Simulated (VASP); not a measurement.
# Tl2S (H1 sheet) in VASP: density of states with PBE

Aim: the density of states of Tl2S (H1 sheet) with PBE.

Everything below comes from runs of VASP 6.6.1. Logs are shortened: lines on timing, memory, paths and dates and some standing lists are left out, and cuts for length are marked.

### 1 Starting point

The cell holds a slab with vacuum, 3 atoms: a = 4.057 Å, b = 4.057 Å, c = 19.587 Å, α = 90.00°, β = 90.00°, γ = 120.00°.

### 2 Density of states, PBE

POSCAR

```
Tl2S
1.0
    4.0573544330      0.0000000000      0.0000000000
   -2.0286772165      3.5137720112      0.0000000000
    0.0000000000      0.0000000000     19.5873000000
S Tl
1 2
Direct
    0.0000000000      0.0000000000      0.5000000000
    0.3333333333      0.6666666667      0.5915713409
    0.3333333333      0.6666666667      0.4084286591
```

INCAR.step1

```
PREC = Accurate
ENCUT = 520
EDIFF = 1E-6
ISMEAR = -1
SIGMA = 0.03
LREAL = False
LASPH = True
NELM = 100
ALGO = Fast
ISIF = 2
LWAVE = False
LCHARG = True
LDIPOL = True
IDIPOL = 3
DIPOL = 0.5 0.5 0.500
GGA = PE
NBANDS = 23
```

KPOINTS.step1

```
Automatic mesh
0
Gamma
  12 12 1
```

INCAR.step2

```
PREC = Accurate
ENCUT = 520
EDIFF = 1E-6
ISMEAR = -5
SIGMA = 0.03
LREAL = False
LASPH = True
NELM = 100
ALGO = Fast
ISIF = 2
LWAVE = False
LCHARG = False
LDIPOL = True
IDIPOL = 3
DIPOL = 0.5 0.5 0.500
GGA = PE
LORBIT = 11
NBANDS = 23
NEDOS = 2001
ICHARG = 11
```

KPOINTS.step2

```
Automatic mesh
0
Gamma
  18 18 1
```

Potentials or basis: VASP PAW PBE potentials, release 64 (S, Tl_d).

Command:

```sh
cat potpaw_PBE.64/S/POTCAR potpaw_PBE.64/Tl_d/POTCAR > POTCAR
cp INCAR.step1 INCAR
cp KPOINTS.step1 KPOINTS
mpirun -np 1 vasp_std > vasp.out
cp INCAR.step2 INCAR
cp KPOINTS.step2 KPOINTS
mpirun -np 1 vasp_std > vasp.out
```

OUTCAR:

```text
PREC = Accurate
   ENCUT = 520
   EDIFF = 1E-6
   ISMEAR = -5
   LREAL = False
   LASPH = True
   NELM = 100
   ISIF = 2
   GGA = PE
   LORBIT = 11
   ICHARG = 11

 ion  position               nearest neighbor table
   1  0.000  0.000  0.500-   2 2.95   3 2.95   2 2.95   3 2.95   2 2.95   3 2.95
   2  0.333  0.667  0.592-   1 2.95   1 2.95   1 2.95   3 3.59
   3  0.333  0.667  0.408-   1 2.95   1 2.95   1 2.95   2 3.59

  LATTYP: Found a hexagonal cell.
 ALAT       =     4.0573544330
 C/A-ratio  =     4.8276038792

  Lattice vectors:

 A1 = (   4.0573544330,   0.0000000000,   0.0000000000)
 A2 = (  -2.0286772165,   3.5137720112,   0.0000000000)
 A3 = (   0.0000000000,   0.0000000000,  19.5873000000)

Analysis of symmetry for initial positions (statically):
=====================================================================
 Subroutine PRICEL returns:
 Original cell was already a primitive cell.

 Routine SETGRP: Setting up the symmetry group for a
 hexagonal supercell.

 Subroutine GETGRP returns: Found 12 space group operations
 (whereof 12 operations were pure point group operations)
 out of a pool of 24 trial point group operations.

The static configuration has the point symmetry D_3h.

Analysis of symmetry for dynamics (positions and initial velocities):
=====================================================================
 Subroutine PRICEL returns:
 Original cell was already a primitive cell.

 Routine SETGRP: Setting up the symmetry group for a
 hexagonal supercell.

 Subroutine GETGRP returns: Found 12 space group operations
 (whereof 12 operations were pure point group operations)
 out of a pool of 24 trial point group operations.

The dynamic configuration has the point symmetry D_3h.

 Subroutine INISYM returns: Found 12 space group operations
 (whereof 12 operations are pure point group operations),
 and found     1 'primitive' translations

----------------------------------------------------------------------------------------

                                     Primitive cell

  volume of cell :     279.2487

  direct lattice vectors                    reciprocal lattice vectors
     4.057354433  0.000000000  0.000000000     0.246466020  0.142297223  0.000000000
    -2.028677217  3.513772011  0.000000000     0.000000000  0.284594446  0.000000000
     0.000000000  0.000000000 19.587300000     0.000000000  0.000000000  0.051053489

  length of vectors
     4.057354433  4.057354433 19.587300000     0.284594446  0.284594446  0.051053489

  position of ions in fractional coordinates (direct lattice)
     0.000000000  0.000000000  0.500000000
     0.333333333  0.666666667  0.591571341
     0.333333333  0.666666667  0.408428659

  ion indices of the primitive-cell ions
   primitive index   ion index
                 1           1
                 2           2
                 3           3

----------------------------------------------------------------------------------------

 KPOINTS: Automatic mesh

Automatic generation of k-mesh.
 Grid dimensions read from file:
 generate k-points for:   18   18    1

 Generating k-lattice:

  Cartesian coordinates                     Fractional coordinates (reciprocal lattice)
     0.013692557  0.007905401  0.000000000     0.055555556 -0.000000000  0.000000000
     0.000000000  0.015810803  0.000000000     0.000000000  0.055555556  0.000000000
     0.000000000  0.000000000  0.051053489     0.000000000  0.000000000  1.000000000

  Length of vectors
     0.015810803  0.015810803  0.051053489

  Shift w.r.t. Gamma in fractional coordinates (k-lattice)
     0.000000000  0.000000000  0.000000000

 TETIRR: Found    169 inequivalent tetrahedra from     1944

 Subroutine IBZKPT returns following result:
 ===========================================

 Found     37 irreducible k-points:

 Following reciprocal coordinates:
            Coordinates               Weight
  0.000000  0.000000  0.000000      1.000000
  0.055556  0.000000  0.000000      6.000000
  0.111111  0.000000  0.000000      6.000000
  0.166667  0.000000  0.000000      6.000000
  0.222222  0.000000  0.000000      6.000000
  0.277778  0.000000  0.000000      6.000000
[... 16 lines left out ...]
  0.333333  0.111111  0.000000     12.000000
  0.388889  0.111111  0.000000     12.000000
 [... further k-points ...]
   k-points           NKPTS =     37   k-points in BZ     NKDIM =     37   number of bands    NBANDS=     23
   number of dos      NEDOS =   2001   number of ions     NIONS =      3
   total plane-waves  NPLWV = 135000
   dimension x,y,z NGX =    30 NGY =   30 NGZ =  150
   dimension x,y,z NGXF=    60 NGYF=   60 NGZF=  300
   ions per type =               1   2
   NGX,Y,Z   is equivalent  to a cutoff of  12.29, 12.29, 12.73 a.u.
   NGXF,Y,Z  is equivalent  to a cutoff of  24.58, 24.58, 25.46 a.u.
 SYSTEM =  unknown system
   PREC   = accura    normal or accurate (medium, high low for compatibility)
   ISTART =      0    job   : 0-new  1-cont  2-samecut
   ICHARG =     11    charge: 1-file 2-atom 10-const
   ISPIN  =      1    spin polarized calculation?
   LNONCOLLINEAR =      F non collinear calculations
   LSORBIT =      F    spin-orbit coupling
   LASPH  =      T    aspherical Exc in radial PAW
   ENCUT  =  520.0 eV  38.22 Ry    6.18 a.u.   7.54  7.54 36.42*2*pi/ulx,y,z
   NELM   =    100;   NELMIN=  2; NELMDL=  0     # of ELM steps
   EDIFF  = 0.1E-05   stopping-criterion for ELM
   LREAL  =      F    real-space projection
   EDIFFG = 0.1E-04   stopping-criterion for IOM
   NSW    =      0    number of steps for IOM
   IBRION =     -1    ionic relax: 0-MD 1-quasi-New 2-CG
   NFREE  =      0    steps in history (QN), initial steepest desc. (CG)
   ISIF   =      2    stress and relaxation
   ISYM   =      2    0-nonsym 1-usesym 2-fastsym
   POTIM  = 0.5000    time-step for ionic-motion
   TEBEG  =    0.0;   TEEND  =   0.0 temperature during run
   PSTRESS=    0.0 pullay stress
   NELECT =      32.0000    total number of electrons
   NUPDOWN=      -1.0000    fix difference up-down
   EMIN   =  10.00;   EMAX   =-10.00  energy-range for DOS
   EFERMI =   0.00;   METHOD = LEGACY
   ISMEAR =    -5;   SIGMA  =   0.03  broadening in eV -4-tet -1-fermi 0-gaus
   EFERMI_NEDOS =   21; number of points for ismear=-14 and -15
   IALGO  =     68    algorithm
   IMIX   =      4    mixing-type and parameters
     AMIX     =   0.40;   BMIX     =  1.00
     AMIX_MAG =   1.60;   BMIX_MAG =  1.00
  volume/ion in A,a.u.               =      93.08       628.15
  Fermi-wavevector in a.u.,A,eV,Ry     =   0.795172  1.502657  8.602945  0.632299
  Thomas-Fermi vector in A             =   1.901448
   LORBIT       =     11    0 simple, 1 ext, 2 COOP (PROOUT), +10 PAW based schemes
   GGA     = PE    functional components
   LHFCALC =     F    Hartree Fock is set to
   AEXX    =    0.0000 exact exchange contribution
   IVDW    =     0    specifies the selected vdW correction
   LEPSILON=     F    determine dielectric tensor
   LRPA    =     F    only Hartree local field effects (RPA)
 non-spin polarized calculation
 RMM-DIIS sequential band-by-band and
 Fermi weights with tetrahedron method with Bloechl corrections
  energy-cutoff  :      520.00
  volume of cell :      279.25
 maximum number of plane-waves:      7575

 number of electron      31.9999995 magnetization

 dipolmoment           0.000000      0.000000      0.000000 electrons x Angstroem

 Free energy of the ion-electron system (eV)
  ---------------------------------------------------
  ext. energy  EPLUGINS =         0.00000000
  ---------------------------------------------------
  free energy    TOTEN  =        -9.54983839 eV

  energy without entropy =       -9.54983839  energy(sigma->0) =       -9.54983839

 E-fermi :  -1.9192     XC(G=0):  -3.6088

 val. band max:       -1.9255397612   @ k =   0.1111   0.0000   0.0000
 cond. band min:      -0.0627281387   @ k =   0.5000   0.0000   0.0000
 fundamental gap:      1.8628116224
 Fermi energy:        -1.9191644143

 k-point     1 :       0.0000    0.0000    0.0000
  band No.  band energies     occupation
      1     -13.6327      2.00000
      2     -12.2273      2.00000
      3     -12.1874      2.00000
      4     -12.1874      2.00000
      5     -12.1531      2.00000
      6     -12.1531      2.00000
[... 15 lines left out ...]
     22       4.2194      0.00000
     23       4.2196      0.00000

 k-point     2 :       0.0556    0.0000    0.0000
  band No.  band energies     occupation
      1     -13.6257      2.00000
      2     -12.2269      2.00000
      3     -12.1839      2.00000
      4     -12.1789      2.00000
      5     -12.1546      2.00000
      6     -12.1493      2.00000
[... 15 lines left out ...]
     22       3.9995      0.00000
     23       4.2526      0.00000

 k-point     3 :       0.1111    0.0000    0.0000
  band No.  band energies     occupation
      1     -13.6062      2.00000
      2     -12.2244      2.00000
      3     -12.1746      2.00000
      4     -12.1621      2.00000
      5     -12.1594      2.00000
      6     -12.1384      2.00000
[... 15 lines left out ...]
     22       3.8033      0.00000
     23       4.3660      0.00000

 k-point     4 :       0.1667    0.0000    0.0000
  band No.  band energies     occupation
      1     -13.5780      2.00000
      2     -12.2196      2.00000
      3     -12.1675      2.00000
      4     -12.1621      2.00000
      5     -12.1529      2.00000
      6     -12.1217      2.00000
[... 15 lines left out ...]
     22       4.0044      0.00000
     23       4.2960      0.00000

 k-point     5 :       0.2222    0.0000    0.0000
  band No.  band energies     occupation
      1     -13.5463      2.00000
      2     -12.2139      2.00000
      3     -12.1783      2.00000
      4     -12.1519      2.00000
      5     -12.1518      2.00000
      6     -12.1012      2.00000
[... 15 lines left out ...]
     22       3.9286      0.00000
     23       4.2606      0.00000

 k-point     6 :       0.2778    0.0000    0.0000
  band No.  band energies     occupation
      1     -13.5162      2.00000
      2     -12.2094      2.00000
      3     -12.1903      2.00000
      4     -12.1527      2.00000
      5     -12.1476      2.00000
      6     -12.0796      2.00000
[... 15 lines left out ...]
     22       3.5989      0.00000
     23       4.3600      0.00000

 k-point     7 :       0.3333    0.0000    0.0000
  band No.  band energies     occupation
      1     -13.4911      2.00000
      2     -12.2078      2.00000
      3     -12.2019      2.00000
      4     -12.1520      2.00000
      5     -12.1478      2.00000
      6     -12.0792      2.00000
[... 353 lines left out ...]
     22       3.6399      0.00000
     23       4.2082      0.00000

 k-point    21 :       0.2222    0.1111    0.0000
  band No.  band energies     occupation
      1     -13.5069      2.00000
      2     -12.2030      2.00000
      3     -12.1806      2.00000
      4     -12.1596      2.00000
      5     -12.1439      2.00000
      6     -12.0899      2.00000
[... 15 lines left out ...]
     22       3.7563      0.00000
     23       4.1446      0.00000

 k-point    22 :       0.2778    0.1111    0.0000
  band No.  band energies     occupation
      1     -13.4836      2.00000
      2     -12.1993      2.00000
      3     -12.1894      2.00000
      4     -12.1630      2.00000
      5     -12.1424      2.00000
      6     -12.0804      2.00000
[... 15 lines left out ...]
     22       3.8447      0.00000
     23       4.0645      0.00000

 k-point    23 :       0.3333    0.1111    0.0000
  band No.  band energies     occupation
      1     -13.4665      2.00000
      2     -12.1984      2.00000
      3     -12.1972      2.00000
      4     -12.1658      2.00000
      5     -12.1404      2.00000
      6     -12.0862      2.00000
[... 15 lines left out ...]
     22       3.9005      0.00000
     23       4.2978      0.00000

 k-point    24 :       0.3889    0.1111    0.0000
  band No.  band energies     occupation
      1     -13.4563      2.00000
      2     -12.2025      2.00000
      3     -12.1988      2.00000
      4     -12.1679      2.00000
      5     -12.1384      2.00000
      6     -12.0907      2.00000
[... 15 lines left out ...]
     22       3.8648      0.00000
     23       4.7305      0.00000

 [... further k-points ...]

------------------------ aborting loop because EDIFF is reached ----------------------------------------

 vacuum level on the upper side and lower side of the slab       (xc-potential included)        -0.112        -0.112

  FORCE on cell =-STRESS in cart. coord.  units (eV):
  Direction    XX          YY          ZZ          XY          YZ          ZX
  --------------------------------------------------------------------------------------
  -------------------------------------------------------------------------------------
  Total       -0.0357476     -0.0357476     -0.0206366      0.0000000     -0.0000000     -0.0000000
  in kB       -0.2051006     -0.2051006     -0.1184014      0.0000000     -0.0000000     -0.0000000
  external PRESSURE =      -0.1762008 kB  Pullay stress =       0.0000000 kB

 VOLUME and BASIS-vectors are now :
 -----------------------------------------------------------------------------
  energy-cutoff  :      520.00
  volume of cell :      279.25
      direct lattice vectors                 reciprocal lattice vectors
     4.057354433  0.000000000  0.000000000     0.246466020  0.142297223  0.000000000
    -2.028677217  3.513772011  0.000000000     0.000000000  0.284594446  0.000000000
     0.000000000  0.000000000 19.587300000     0.000000000  0.000000000  0.051053489

 POSITION                                       TOTAL-FORCE (eV/Angst)
 -----------------------------------------------------------------------------------
      0.00000      0.00000      9.79365        -0.000000      0.000000     -0.000000
     -0.00000      2.34251     11.58729         0.000000     -0.000000      0.004056
     -0.00000      2.34251      8.00001         0.000000     -0.000000     -0.004056
 -----------------------------------------------------------------------------------
    total drift:                                0.005288     -0.003053      0.000000

  FREE ENERGIE OF THE ION-ELECTRON SYSTEM (eV)
  ---------------------------------------------------
  free  energy   TOTEN  =        -9.5498383917 eV

  energy  without entropy=       -9.5498383917  energy(sigma->0) =       -9.54983839

 vacuum level on the upper side and lower side of the slab         2.564         2.564

 total charge

# of ion       s       p       d       tot
------------------------------------------
    1        1.352   2.320   0.000   3.672
    2        1.243   0.252   9.659  11.153
    3        1.243   0.252   9.659  11.153
--------------------------------------------------
tot          3.837   2.823  19.318  25.978
```

Run time: 5.2 min. Hardware: 1 thread of Intel Xeon Platinum 8259CL at 2.50GHz (Skylake/Cascade Lake), shared host; peak memory 0.46 GiB.

Results:

```yaml
Valence_electrons_inside_the_program's_atomic_spheres: S 3.67; Tl 11.15
```

Levels at points of the mesh, in eV from the valence-band top:
```csv
k point,band 12,band 13,band 14,band 15,band 16,band 17,band 18,band 19,band 20,band 21
"(0.00, 0.00, 0.00)",-5.89,-4.36,-0.33,-0.33,-0.01,2.02,3.88,4.41,5.55,5.61
"(0.50, 0.00, 0.00)",-5.33,-3.93,-1.78,-1.02,-0.84,1.86,3.12,4.27,4.87,4.92
```

States per cell in windows of 0.5 eV (zero at the valence-band top; states under -8 eV left out):
| from (eV) | total | S1_p | Tl2_p | Tl3_p | Tl2_s | Tl3_s | S1_s |
| --- | --- | --- | --- | --- | --- | --- | --- |
| -8.0 | 0.00 | 0.00 | 0.00 | 0.00 | 0.00 | 0.00 | 0.00 |
| -7.5 | 0.00 | 0.00 | 0.00 | 0.00 | 0.00 | 0.00 | 0.00 |
| -7.0 | 0.00 | 0.00 | 0.00 | 0.00 | 0.00 | 0.00 | 0.00 |
| -6.5 | 0.00 | 0.00 | 0.00 | 0.00 | 0.00 | 0.00 | 0.00 |
| -6.0 | 0.25 | 0.02 | 0.00 | 0.00 | 0.06 | 0.06 | 0.00 |
| -5.5 | 1.58 | 0.15 | 0.01 | 0.01 | 0.35 | 0.35 | 0.03 |
| -5.0 | 1.08 | 0.07 | 0.00 | 0.00 | 0.26 | 0.26 | 0.06 |
| -4.5 | 0.68 | 0.03 | 0.00 | 0.00 | 0.18 | 0.18 | 0.02 |
| -4.0 | 0.54 | 0.02 | 0.00 | 0.00 | 0.17 | 0.17 | 0.00 |
| -3.5 | 0.00 | 0.00 | 0.00 | 0.00 | 0.00 | 0.00 | 0.00 |
| -3.0 | 0.00 | 0.00 | 0.00 | 0.00 | 0.00 | 0.00 | 0.00 |
| -2.5 | 0.17 | 0.06 | 0.01 | 0.01 | 0.00 | 0.00 | 0.00 |
| -2.0 | 1.03 | 0.34 | 0.04 | 0.04 | 0.02 | 0.02 | 0.00 |
| -1.5 | 1.44 | 0.48 | 0.05 | 0.05 | 0.05 | 0.05 | 0.00 |
| -1.0 | 2.30 | 0.80 | 0.09 | 0.09 | 0.10 | 0.10 | 0.00 |
| -0.5 | 1.08 | 0.37 | 0.04 | 0.04 | 0.07 | 0.07 | 0.00 |
| 0.0 | 0.00 | 0.00 | 0.00 | 0.00 | 0.00 | 0.00 | 0.00 |
| 0.5 | 0.00 | 0.00 | 0.00 | 0.00 | 0.00 | 0.00 | 0.00 |
| 1.0 | 0.00 | 0.00 | 0.00 | 0.00 | 0.00 | 0.00 | 0.00 |
| 1.5 | 0.14 | 0.00 | 0.02 | 0.02 | 0.00 | 0.00 | 0.00 |
| 2.0 | 0.77 | 0.03 | 0.09 | 0.09 | 0.01 | 0.01 | 0.02 |
| 2.5 | 1.73 | 0.11 | 0.18 | 0.18 | 0.02 | 0.02 | 0.03 |
| 3.0 | 1.17 | 0.08 | 0.11 | 0.11 | 0.03 | 0.03 | 0.01 |
| 3.5 | 0.30 | 0.02 | 0.02 | 0.02 | 0.01 | 0.01 | 0.00 |
| 4.0 | 2.50 | 0.18 | 0.28 | 0.28 | 0.02 | 0.02 | 0.03 |
| 4.5 | 1.09 | 0.05 | 0.11 | 0.11 | 0.01 | 0.01 | 0.00 |
| 5.0 | 2.02 | 0.14 | 0.20 | 0.20 | 0.01 | 0.01 | 0.01 |
| 5.5 | 2.20 | 0.11 | 0.20 | 0.20 | 0.01 | 0.01 | 0.00 |
| 6.0 | 1.35 | 0.05 | 0.13 | 0.13 | 0.00 | 0.00 | 0.00 |
| 6.5 | 0.52 | 0.02 | 0.02 | 0.02 | 0.00 | 0.00 | 0.00 |
| 7.0 | 0.17 | 0.00 | 0.00 | 0.00 | 0.00 | 0.00 | 0.00 |
| 7.5 | 0.02 | 0.00 | 0.00 | 0.00 | 0.00 | 0.00 | 0.00 |

The run has no spin-orbit coupling, so splittings on Tl are missing.
